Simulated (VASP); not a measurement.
YSi₂ (space group P6/mmm): the measured cell of entry 4344493 of the Crystallography Open Database is

Space group P6/mmm (No. 191); a = 3.830 Å, b = 3.830 Å, c = 4.140 Å, α = 90.00°, β = 90.00°, γ = 120.00°

| atom | site | symmetry | x | y | z |
|---|---|---|---|---|---|
| Y | 1a | 6/mmm | 0.0000 | 0.0000 | 0.0000 |
| Si | 2d | -6m2 | 0.3333 | 0.6667 | 0.5000 |

Method: SCAN meta-GGA, VASP's PBE PAW potentials (set 64) (plane waves; VASP). Run with 400 eV cut-off, 10×10×9 Γ-centred mesh, tetrahedra with Blöchl corrections, potentials Y_sv Si.

The calculation is for a static lattice at zero pressure; the measurement, whose temperature isn't given here, holds thermal and zero-point expansion. The entry's conditions were not checked, so it may have been measured under pressure.

How far does the relaxed conventional cell lie from the measured one?

```
             measured  computed  difference
-----------  --------  --------  ----------
a (Å)           3.830     4.028      +5.2 %
c (Å)           4.140     4.014      -3.0 %
V (Å³/atom)     17.53     18.80      +7.3 %
```

The structure comes from a measured YSi2 entry (P6/mmm) of the Crystallography Open Database, whose conditions weren't checked. It was relaxed first, which changed the volume by +7 %. Symmetry was kept, so distortions that lower it aren't found. The electron count is odd and the run is not spin-polarised, which forces a metal.
